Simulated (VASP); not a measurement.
All values below come from PBE GGA, VASP's PBE PAW potentials (set 64) (plane waves; VASP).

A VASP calculation is set up with these files.

File POSCAR:
```
Tc
1
    2.7393600000     0.0000000000     0.0000000000
   -1.3696800000     2.3723550000     0.0000000000
    0.0000000000     0.0000000000     8.7696800000
Tc
4
Direct
  0.0100790000  -0.0158270000   0.0007080000
 -0.0189200000   0.0222500000   0.5033210000
  0.3076910000   0.6332830000   0.2609780000
  0.7011500000   0.3602950000   0.7349930000
```

**INCAR**
```
# general
SYSTEM =Tc
PREC   =Accurate
ENCUT  =300
LREAL  =.FALSE.
LASPH  =.TRUE.

# electronic loop
EDIFF  =1E-6
NELM   =100
ALGO   =Normal
LMAXMIX=4

# smearing
ISMEAR =-1
SIGMA  =0.1

# functional
GGA    =PE

# ions
ISIF   =2

# output
LWAVE  =.FALSE.
LCHARG =.FALSE.
```

### KPOINTS
```
Automatic mesh
0
Gamma
7 7 2
0 0 0
```

POTCAR, in this order: Tc_pv (PBE.64 set). Program: vasp_std.

At this cut-off the stress carries a Pulay error, which pulls relaxed volumes low.

Predict the energy per atom (σ→0), pressure, largest force.

```json
{
  "energy per atom (σ→0)": "-991.7 kJ/mol of atoms",
  "pressure": "5.62 GPa",
  "largest_force": "2.193 eV/Å"
}
```

### OSZICAR
```
...
DAV:  12    -0.411721158078E+02    0.56527E-02   -0.19917E-02  4243   0.124E+00    0.490E-01
DAV:  13    -0.411689499312E+02    0.31659E-02   -0.15303E-02  4018   0.108E+00    0.100E-01
DAV:  14    -0.411689565370E+02   -0.66058E-05   -0.61579E-04  3411   0.173E-01    0.422E-02
DAV:  15    -0.411689458555E+02    0.10681E-04   -0.20687E-04  4209   0.110E-01    0.208E-02
DAV:  16    -0.411689369175E+02    0.89380E-05   -0.18853E-05  3726   0.408E-02    0.720E-03
DAV:  17    -0.411689351874E+02    0.17301E-05   -0.33701E-06  3277   0.146E-02    0.184E-03
DAV:  18    -0.411689347043E+02    0.48313E-06   -0.33723E-07  1802   0.415E-03
   1 F= -.41168935E+02 E0= -.41111629E+02  d E =-.114611E+00
```

The structure comes from a computed database's Tc entry; how it stands against other phases isn't given here. The cell was not relaxed at this level, atoms are displaced from their ideal sites.
